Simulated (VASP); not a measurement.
# Co: nudged elastic band

Co, slab, 13 atoms in the cell. RPBE, nudged elastic band; PAW potentials Co (PBE set).

Path: Co hops from a fcc site to the next hcp site of Co(0001); Moving images: 3.

## Input

INCAR.step1:
```
PREC     = Normal         # precision mode
ENCUT    = 300            # plane-wave cutoff, eV
EDIFF    = 1E-6           # SCF threshold, eV
ISMEAR   = 1              # smearing method
SIGMA    = 0.1            # smearing width, eV
LREAL    = False          # projectors in reciprocal space
LASPH    = True           # aspherical terms in the spheres
NELM     = 100            # most SCF steps
ALGO     = Normal         # electronic algorithm
LWAVE    = False          # write WAVECAR
LCHARG   = False          # write CHGCAR
ISPIN    = 2              # spin polarisation
MAGMOM   = 2 2 2 2 2 2 2 2 2 2 2 2 2 # initial moments
LMAXMIX  = 4              # l up to which the mixer works
GGA      = RP             # functional
IBRION   = 2              # ionic algorithm
NSW      = 100            # ionic steps
ISIF     = 2              # what is computed and relaxed
EDIFFG   = -0.02          # ionic threshold
POTIM    = 0.5            # step
KPAR     = 6             
```

INCAR.step3, as INCAR.step1 but for:
```
- IBRION = 2
- NSW = 100
- ISIF = 2
- EDIFFG = -0.02
- POTIM = 0.5
- KPAR = 6
+ IBRION = 1
+ POTIM = 0.3
+ NSW = 200
+ EDIFFG = -0.05
+ SPRING = -5
+ IMAGES = 3
+ KPAR = 2
```

KPOINTS:
```
k-points
0
Gamma
  4 4 1
```

00/POSCAR:
```
Co
1.0
    4.9439998064      0.0000000000      0.0000000000
    2.4719999032      4.2816294286      0.0000000000
    0.0000000000      0.0000000000     19.1911440800
Co
13
Selective dynamics
Direct
    0.0000000000      0.0000000000      0.3126442058  F F F
    0.5000000000      0.0000000000      0.3126442058  F F F
    0.0000000000      0.5000000000      0.3126442058  F F F
    0.5000000000      0.5000000000      0.3126442058  F F F
    0.8299374176      0.3350312912      0.4179602651  T T T
    0.3350312912      0.3350312912      0.4179602651  T T T
    0.8333333333      0.8333333333      0.4142122295  T T T
    0.3350312912      0.8299374176      0.4179602651  T T T
    0.9949805650      0.9949805650      0.5234547927  T T T
    0.5100388701      0.9949805650      0.5234547927  T T T
    0.9949805650      0.5100388701      0.5234547927  T T T
    0.5000000000      0.5000000000      0.5341931082  T T T
    0.1666666667      0.1666666667      0.6139102652  T T T
```

01/POSCAR:
```
Co
1.0
    4.9439998064      0.0000000000      0.0000000000
    2.4719999032      4.2816294286      0.0000000000
    0.0000000000      0.0000000000     19.1911440800
Co
13
Selective dynamics
Direct
    0.0000000000      0.0000000000      0.3126442058  F F F
    0.5000000000      0.0000000000      0.3126442058  F F F
    0.0000000000      0.5000000000      0.3126442058  F F F
    0.5000000000      0.5000000000      0.3126442058  F F F
    0.8307746310      0.3346127886      0.4178377789  T T T
    0.3351390784      0.3336912197      0.4176481117  T T T
    0.8322800140      0.8338577013      0.4148416945  T T T
    0.3351390639      0.8311697112      0.4176480933  T T T
    0.9972085919      0.9932768737      0.5233396427  T T T
    0.5077112077      0.9961520329      0.5255219169  T T T
    0.9972087002      0.5095144646      0.5233396479  T T T
    0.4975079526      0.5012386433      0.5316144045  T T T
    0.0832940481      0.2083548877      0.6143827623  T T T
```

02/POSCAR:
```
Co
1.0
    4.9439998064      0.0000000000      0.0000000000
    2.4719999032      4.2816294286      0.0000000000
    0.0000000000      0.0000000000     19.1911440800
Co
13
Selective dynamics
Direct
    0.0000000000      0.0000000000      0.3126442058  F F F
    0.5000000000      0.0000000000      0.3126442058  F F F
    0.0000000000      0.5000000000      0.3126442058  F F F
    0.5000000000      0.5000000000      0.3126442058  F F F
    0.8316150157      0.3341926835      0.4177259996  T T T
    0.3352406730      0.3319180534      0.4173487494  T T T
    0.8312517208      0.8343709412      0.4154737150  T T T
    0.3352406626      0.8328412880      0.4173487248  T T T
    0.9998805988      0.9916993444      0.5233520585  T T T
    0.5051933261      0.9974135155      0.5276292707  T T T
    0.9998807329      0.5084199674      0.5233520661  T T T
    0.4950313790      0.5024743665      0.5290491975  T T T
   -0.0000426094      0.2500240750      0.6145036653  T T T
```

03/POSCAR:
```
Co
1.0
    4.9439998064      0.0000000000      0.0000000000
    2.4719999032      4.2816294286      0.0000000000
    0.0000000000      0.0000000000     19.1911440800
Co
13
Selective dynamics
Direct
    0.0000000000      0.0000000000      0.3126442058  F F F
    0.5000000000      0.0000000000      0.3126442058  F F F
    0.0000000000      0.5000000000      0.3126442058  F F F
    0.5000000000      0.5000000000      0.3126442058  F F F
    0.8324736056      0.3337633687      0.4176283639  T T T
    0.3353262942      0.3305602361      0.4170587149  T T T
    0.8302301266      0.8348823412      0.4161168142  T T T
    0.3353262886      0.8341134838      0.4170586965  T T T
    1.0025632489      0.9907470804      0.5235937643  T T T
    0.5026092443      0.9987029454      0.5297418336  T T T
    1.0025633400      0.5066896128      0.5235937686  T T T
    0.4926168942      0.5036841153      0.5264924618  T T T
   -0.0833661119      0.2916853239      0.6140999367  T T T
```

04/POSCAR:
```
Co
1.0
    4.9439998064      0.0000000000      0.0000000000
    2.4719999032      4.2816294286      0.0000000000
    0.0000000000      0.0000000000     19.1911440800
Co
13
Selective dynamics
Direct
    0.0000000000      0.0000000000      0.3126442058  F F F
    0.5000000000      0.0000000000      0.3126442058  F F F
    0.0000000000      0.5000000000      0.3126442058  F F F
    0.5000000000      0.5000000000      0.3126442058  F F F
    0.8333333333      0.3333333333      0.4175446524  T T T
    0.3353979252      0.3292041495      0.4167732251  T T T
    0.8292041495      0.8353979252      0.4167732251  T T T
    0.3353979252      0.8353979252      0.4167732251  T T T
    1.0048012619      0.9903974761      0.5239737570  T T T
    0.5000000000      1.0000000000      0.5318649199  T T T
    1.0048012619      0.5048012619      0.5239737570  T T T
    0.4903974761      0.5048012619      0.5239737570  T T T
   -0.1666666667      0.3333333333      0.6133237317  T T T
```

POSCAR.step1:
```
Co
1.0
    4.9439998064      0.0000000000      0.0000000000
    2.4719999032      4.2816294286      0.0000000000
    0.0000000000      0.0000000000     19.1911440800
Co
13
Selective dynamics
Direct
    0.0000000000      0.0000000000      0.3126442058  F F F
    0.5000000000      0.0000000000      0.3126442058  F F F
    0.0000000000      0.5000000000      0.3126442058  F F F
    0.5000000000      0.5000000000      0.3126442058  F F F
   -0.1666666667      0.3333333333      0.4174098223  T T T
    0.3333333333      0.3333333333      0.4174098223  T T T
   -0.1666666667      0.8333333333      0.4174098223  T T T
    0.3333333333      0.8333333333      0.4174098223  T T T
    0.0000000000      0.0000000000      0.5221754387  T T T
    0.5000000000      0.0000000000      0.5221754387  T T T
    0.0000000000      0.5000000000      0.5221754387  T T T
    0.5000000000      0.5000000000      0.5221754387  T T T
    0.1666666667      0.1666666667      0.6271946850  T T T
```

POSCAR.step2:
```
Co
1.0
    4.9439998064      0.0000000000      0.0000000000
    2.4719999032      4.2816294286      0.0000000000
    0.0000000000      0.0000000000     19.1911440800
Co
13
Selective dynamics
Direct
    0.0000000000      0.0000000000      0.3126442058  F F F
    0.5000000000      0.0000000000      0.3126442058  F F F
    0.0000000000      0.5000000000      0.3126442058  F F F
    0.5000000000      0.5000000000      0.3126442058  F F F
   -0.1666666667      0.3333333333      0.4174098223  T T T
    0.3333333333      0.3333333333      0.4174098223  T T T
   -0.1666666667      0.8333333333      0.4174098223  T T T
    0.3333333333      0.8333333333      0.4174098223  T T T
    0.0000000000      0.0000000000      0.5221754387  T T T
    0.5000000000      0.0000000000      0.5221754387  T T T
    0.0000000000      0.5000000000      0.5221754387  T T T
    0.5000000000      0.5000000000      0.5221754387  T T T
   -0.1666666667      0.3333333333      0.6271946850  T T T
```

Commands (each step's output is kept before the next begins):
```
cat potpaw_PBE.64/Co/POTCAR > POTCAR
cp INCAR.step1 INCAR
cp POSCAR.step1 POSCAR
mpirun -np 6 vasp_std > vasp.out
cp POSCAR.step2 POSCAR
mpirun -np 6 vasp_std > vasp.out
# 00 and 04 hold the relaxed ends; the images between are interpolated (pair-distance (IDPP))
cp INCAR.step3 INCAR
mpirun -np 6 vasp_std > vasp.out
```

## Result

- Barrier (eV): 0.011
- Barrier of the reverse step (eV): 0.092
- Energy of the second end over the first (eV): -0.081
- Top of the path (share of its length): 0.36
- Length of the path (Å): 1.50
- Steps of the band: 7
- Ionic steps, all stages: 36
- Electronic steps, all stages: 1074

Energy along the relaxed band:

| Image | Distance along the path (Å) | Energy above the first end (eV) | Slope along the path (eV/Å) | Largest force across the path (eV/Å) |
|---|---|---|---|---|
| 0 | 0.000 | 0.000 | relaxed end |  |
| 1 | 0.376 | 0.009 | 0.027 | 0.031 |
| 2 | 0.750 | 0.005 | -0.066 | 0.040 |
| 3 | 1.125 | -0.044 | -0.153 | 0.048 |
| 4 | 1.501 | -0.081 | relaxed end |  |

Limits: the slab is thin and the surface cell small, so the value carries both errors.

VASP 6.6.1 took 2150 s on 6 cores (Intel Xeon Platinum 8488C (Sapphire Rapids)), a shared host.
